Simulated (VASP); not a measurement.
# Li (Im-3m) in VASP: further runs, part 2 of 2

VASP 6.6.1. The steps go on from the part before.

### Step 4. Single point, r2SCAN

POSCAR reads:

```
Li
1.0
   -1.7379403969      1.7379403969      1.7379403969
    1.7379403969     -1.7379403969      1.7379403969
    1.7379403969      1.7379403969     -1.7379403969
Li
1
Direct
    0.0000000000      0.0000000000      0.0000000000
```

INCAR.step1 reads:

```
SYSTEM = Li
PREC = Accurate
ENCUT = 520
ISMEAR = -1
SIGMA = 0.1
LREAL = .FALSE.
LASPH = .TRUE.
NELM = 100
NBANDS = 8
GGA = PE
ALGO = Normal
EDIFF = 1E-4
LWAVE = .TRUE.
LCHARG = .FALSE.
```

INCAR.step2 reads:

```
SYSTEM = Li
PREC = Accurate
ENCUT = 520
EDIFF = 1E-7
ISMEAR = -1
SIGMA = 0.1
LREAL = .FALSE.
LASPH = .TRUE.
NELM = 100
ALGO = Normal
ISIF = 2
LWAVE = .FALSE.
LCHARG = .FALSE.
METAGGA = R2SCAN
LMIXTAU = .TRUE.
NBANDS = 8
ISTART = 1
```

KPOINTS reads:

```
regular mesh
0
G
  18 18 18
  0 0 0
```

Potentials or basis: VASP PAW PBE potentials, release 64 (Li_sv).

Run with:

```sh
$ cat potpaw_PBE.64/Li_sv/POTCAR > POTCAR
$ cp INCAR.step1 INCAR
$ mpirun -np 1 vasp_std > vasp.out
$ cp INCAR.step2 INCAR
$ mpirun -np 1 vasp_std > vasp.out
```

OUTCAR:

```text
SYSTEM = Li
   PREC = Accurate
   ENCUT = 520
   EDIFF = 1E-7
   ISMEAR = -1
   LREAL = .FALSE.
   LASPH = .TRUE.
   NELM = 100
   ISIF = 2
   METAGGA = R2SCAN
   ISTART = 1

 ion  position               nearest neighbor table
   1  0.000  0.000  0.000-

  LATTYP: Found a body centered cubic cell.
 ALAT       =     3.4758807938

  Lattice vectors:

 A1 = (  -1.7379403969,   1.7379403969,   1.7379403969)
 A2 = (   1.7379403969,  -1.7379403969,   1.7379403969)
 A3 = (   1.7379403969,   1.7379403969,  -1.7379403969)

Analysis of symmetry for initial positions (statically):
=====================================================================
 Subroutine PRICEL returns:
 Original cell was already a primitive cell.

 Routine SETGRP: Setting up the symmetry group for a
 body centered cubic supercell.

 Subroutine GETGRP returns: Found 48 space group operations
 (whereof 48 operations were pure point group operations)
 out of a pool of 48 trial point group operations.

The static configuration has the point symmetry O_h .

Analysis of symmetry for dynamics (positions and initial velocities):
=====================================================================
 Subroutine PRICEL returns:
 Original cell was already a primitive cell.

 Routine SETGRP: Setting up the symmetry group for a
 body centered cubic supercell.

 Subroutine GETGRP returns: Found 48 space group operations
 (whereof 48 operations were pure point group operations)
 out of a pool of 48 trial point group operations.

The dynamic configuration has the point symmetry O_h .

 Subroutine INISYM returns: Found 48 space group operations
 (whereof 48 operations are pure point group operations),
 and found     1 'primitive' translations

----------------------------------------------------------------------------------------

                                     Primitive cell

  volume of cell :      20.9974

  direct lattice vectors                    reciprocal lattice vectors
    -1.737940397  1.737940397  1.737940397     0.000000000  0.287696863  0.287696863
     1.737940397 -1.737940397  1.737940397     0.287696863  0.000000000  0.287696863
     1.737940397  1.737940397 -1.737940397     0.287696863  0.287696863  0.000000000

  length of vectors
     3.010201068  3.010201068  3.010201068     0.406864805  0.406864805  0.406864805

  position of ions in fractional coordinates (direct lattice)
     0.000000000  0.000000000  0.000000000

  ion indices of the primitive-cell ions
   primitive index   ion index
                 1           1

----------------------------------------------------------------------------------------

 KPOINTS: regular mesh

Automatic generation of k-mesh.
 Grid dimensions read from file:
 generate k-points for:   18   18   18

 Generating k-lattice:

  Cartesian coordinates                     Fractional coordinates (reciprocal lattice)
     0.000000000  0.015983159  0.015983159     0.055555556  0.000000000  0.000000000
     0.015983159  0.000000000  0.015983159     0.000000000  0.055555556  0.000000000
     0.015983159  0.015983159  0.000000000     0.000000000  0.000000000  0.055555556

  Length of vectors
     0.022603600  0.022603600  0.022603600

  Shift w.r.t. Gamma in fractional coordinates (k-lattice)
     0.000000000  0.000000000  0.000000000

 Subroutine IBZKPT returns following result:
 ===========================================

 Found    195 irreducible k-points:

 Following reciprocal coordinates:
            Coordinates               Weight
  0.000000  0.000000  0.000000      1.000000
  0.055556  0.000000  0.000000     12.000000
  0.111111  0.000000  0.000000     12.000000
  0.166667  0.000000  0.000000     12.000000
  0.222222  0.000000  0.000000     12.000000
  0.277778  0.000000  0.000000     12.000000
[... 16 lines left out ...]
  0.333333  0.111111  0.000000     48.000000
  0.388889  0.111111  0.000000     48.000000
 [... further k-points ...]
   k-points           NKPTS =    195   k-points in BZ     NKDIM =    195   number of bands    NBANDS=      8
   number of dos      NEDOS =    301   number of ions     NIONS =      1
   total plane-waves  NPLWV =  13824
   dimension x,y,z NGX =    24 NGY =   24 NGZ =   24
   dimension x,y,z NGXF=    48 NGYF=   48 NGZF=   48
   ions per type =               1
   NGX,Y,Z   is equivalent  to a cutoff of  13.25, 13.25, 13.25 a.u.
   NGXF,Y,Z  is equivalent  to a cutoff of  26.51, 26.51, 26.51 a.u.
 SYSTEM =  Li
   PREC   = accura    normal or accurate (medium, high low for compatibility)
   ISTART =      1    job   : 0-new  1-cont  2-samecut
   ICHARG =      0    charge: 1-file 2-atom 10-const
   ISPIN  =      1    spin polarized calculation?
   LNONCOLLINEAR =      F non collinear calculations
   LSORBIT =      F    spin-orbit coupling
   LASPH  =      T    aspherical Exc in radial PAW
   ENCUT  =  520.0 eV  38.22 Ry    6.18 a.u.   5.60  5.60  5.60*2*pi/ulx,y,z
   NELM   =    100;   NELMIN=  2; NELMDL=  0     # of ELM steps
   EDIFF  = 0.1E-06   stopping-criterion for ELM
   LREAL  =      F    real-space projection
   EDIFFG = 0.1E-05   stopping-criterion for IOM
   NSW    =      0    number of steps for IOM
   IBRION =     -1    ionic relax: 0-MD 1-quasi-New 2-CG
   NFREE  =      0    steps in history (QN), initial steepest desc. (CG)
   ISIF   =      2    stress and relaxation
   ISYM   =      2    0-nonsym 1-usesym 2-fastsym
   POTIM  = 0.5000    time-step for ionic-motion
   TEBEG  =    0.0;   TEEND  =   0.0 temperature during run
   PSTRESS=    0.0 pullay stress
   NELECT =       3.0000    total number of electrons
   NUPDOWN=      -1.0000    fix difference up-down
   EMIN   =  10.00;   EMAX   =-10.00  energy-range for DOS
   EFERMI =   0.00;   METHOD = LEGACY
   ISMEAR =    -1;   SIGMA  =   0.10  broadening in eV -4-tet -1-fermi 0-gaus
   EFERMI_NEDOS =   21; number of points for ismear=-14 and -15
   IALGO  =     38    algorithm
   IMIX   =      4    mixing-type and parameters
     AMIX     =   0.40;   BMIX     =  1.00
     AMIX_MAG =   1.60;   BMIX_MAG =  1.00
  volume/ion in A,a.u.               =      21.00       141.70
  Fermi-wavevector in a.u.,A,eV,Ry     =   0.855842  1.617307  9.965804  0.732466
  Thomas-Fermi vector in A             =   1.972653
   LORBIT       =      0    0 simple, 1 ext, 2 COOP (PROOUT), +10 PAW based schemes
   METAGGA = R2SCAN    functional components
   LHFCALC =     F    Hartree Fock is set to
   AEXX    =    0.0000 exact exchange contribution
   IVDW    =     0    specifies the selected vdW correction
   LEPSILON=     F    determine dielectric tensor
   LRPA    =     F    only Hartree local field effects (RPA)
 non-spin polarized calculation
  energy-cutoff  :      520.00
  volume of cell :       21.00
 maximum number of plane-waves:       586
   NGX = 11   NGY = 11   NGZ = 11

 number of electron       2.9999991 magnetization

 Free energy of the ion-electron system (eV)
  ---------------------------------------------------
  ext. energy  EPLUGINS =         0.00000000
  ---------------------------------------------------
  free energy    TOTEN  =        -2.38918852 eV

  energy without entropy =       -2.37479040  energy(sigma->0) =       -2.38198946

 E-fermi :   0.5524     XC(G=0):  -7.3565

 val. band max:        0.5311540890   @ k =  -0.4444   0.4444   0.0556
 cond. band min:       0.5792159443   @ k =   0.3333   0.1667   0.0000
 fundamental gap:      0.0480618553
 Fermi energy:         0.5523868215

 k-point     1 :       0.0000    0.0000    0.0000
  band No.  band energies     occupation
      1     -47.6147      2.00000
      2      -3.2674      2.00000
      3      16.4797      0.00000
      4      16.4812      0.00000
      5      16.4812      0.00000
      6      20.6338      0.00000
      7      20.6341      0.00000
      8      20.6341      0.00000
[... 243 lines left out ...]
 k-point    24 :       0.3889    0.1111    0.0000
  band No.  band energies     occupation
      1     -47.5969      2.00000
      2       0.6799      0.43682
      3       4.5237      0.00000
      4      10.3712      0.00000
      5      12.3179      0.00000
      6      17.1352      0.00000
      7      19.1838      0.00000
      8      23.8151      0.00000

 [... further k-points ...]

------------------------ aborting loop because EDIFF is reached ----------------------------------------

  FORCE on cell =-STRESS in cart. coord.  units (eV):
  Direction    XX          YY          ZZ          XY          YZ          ZX
  --------------------------------------------------------------------------------------
  -------------------------------------------------------------------------------------
  Total       -0.0230705     -0.0230705     -0.0230705      0.0000000      0.0000000     -0.0000000
  in kB       -1.7603631     -1.7603631     -1.7603631      0.0000000      0.0000000     -0.0000000
  external PRESSURE =      -1.7603631 kB  Pullay stress =       0.0000000 kB

 VOLUME and BASIS-vectors are now :
 -----------------------------------------------------------------------------
  energy-cutoff  :      520.00
  volume of cell :       21.00
      direct lattice vectors                 reciprocal lattice vectors
    -1.737940397  1.737940397  1.737940397     0.000000000  0.287696863  0.287696863
     1.737940397 -1.737940397  1.737940397     0.287696863  0.000000000  0.287696863
     1.737940397  1.737940397 -1.737940397     0.287696863  0.287696863  0.000000000

 POSITION                                       TOTAL-FORCE (eV/Angst)
 -----------------------------------------------------------------------------------
      0.00000      0.00000      0.00000         0.000000      0.000000     -0.000000
 -----------------------------------------------------------------------------------
    total drift:                                0.000000      0.000000     -0.000000

  FREE ENERGIE OF THE ION-ELECTRON SYSTEM (eV)
  ---------------------------------------------------
  free  energy   TOTEN  =        -2.3891885246 eV

  energy  without entropy=       -2.3747904045  energy(sigma->0) =       -2.38198946
```

Run time: 71 s. Hardware: 1 thread of Intel Xeon Platinum 8559C (Emerald Rapids), shared host; peak memory 0.15 GiB.

What came out:

```
Free energy            : -2.3892 eV
Band gap on the k mesh : none (metal or under the smearing width)
```

Levels at points of the mesh, in eV from the Fermi level:
| k point | band 1 | band 2 | band 3 | band 4 | band 5 |
| --- | --- | --- | --- | --- | --- |
| (0.00, 0.00, 0.00) | -48.17 | -3.82 | 15.93 | 15.93 | 15.93 |
| (0.50, 0.00, 0.00) | -48.15 | 0.27 | 3.39 | 11.21 | 12.72 |
| (0.50, 0.50, 0.50) | -48.14 | 5.93 | 5.93 | 5.93 | 8.04 |

Caveat: the cutoff is under 1.25 times the usual one of these potentials, so pressure, stress and relaxed cells hold a basis-set (Pulay) error; the PAW data sets were made with another functional, which shifts forces and pressure a little.

### Step 5. Single point, r2SCAN

POSCAR is that of step 4.

INCAR.step1: that of step 4 with these lines changed.

```diff
@@ -7,3 +7,3 @@
 LASPH = .TRUE.
-NELM = 100
+NELM = 80
 NBANDS = 8
```

INCAR.step2: that of step 4 with these lines changed.

```diff
@@ -3,3 +3,3 @@
 ENCUT = 520
-EDIFF = 1E-7
+EDIFF = 1E-6
 ISMEAR = -1
@@ -8,3 +8,3 @@
 LASPH = .TRUE.
-NELM = 100
+NELM = 80
 ALGO = Normal
```

KPOINTS reads:

```
regular mesh
0
G
  21 21 21
  0 0 0
```

Run with:

```sh
$ cat potpaw_PBE.64/Li_sv/POTCAR > POTCAR
$ cp INCAR.step1 INCAR
$ mpirun -np 1 vasp_std > vasp.out
$ cp INCAR.step2 INCAR
$ mpirun -np 1 vasp_std > vasp.out
```

Wall time 88 s (1 thread of Intel Xeon Platinum 8559C (Emerald Rapids), shared host); peak memory 0.16 GiB.

It converged, with:

```yaml
Free_energy: -2.3888 eV
Band_gap_on_the_k_mesh: none (metal or under the smearing width)
```

Levels at points of the mesh, in eV from the Fermi level:
```tsv
k point	band 1	band 2	band 3	band 4	band 5	band 6
(0.00, 0.00, 0.00)	-48.17	-3.82	15.92	15.92	15.92	20.08
```

Caveat: the cutoff is under 1.25 times the usual one of these potentials, so pressure, stress and relaxed cells hold a basis-set (Pulay) error; the PAW data sets were made with another functional, which shifts forces and pressure a little.

### Step 6. The runs side by side

| k mesh | smearing | gap on the mesh (eV) |
| --- | --- | --- |
| 13 × 13 × 13 | methfessel-paxton 0.3 eV | none |
| 14 × 14 × 14 | fermi-dirac 0.1 eV | none |
| 18 × 18 × 18 | fermi-dirac 0.1 eV | none |
| 21 × 21 × 21 | fermi-dirac 0.1 eV | none |

Alike in all rows: task single point; level r2SCAN; potentials or basis VASP PAW PBE potentials, release 64 (Li_sv); no spin polarisation; cell as given; cutoff (eV) 520.

Every run on the cell as given and a fine mesh finds a metal.

Caveats: the cutoff is under 1.25 times the usual one of these potentials, so pressure, stress and relaxed cells hold a basis-set (Pulay) error; the PAW data sets were made with another functional, which shifts forces and pressure a little.

Total energies depend on the potentials used, so only differences within one code and one set of settings carry meaning.
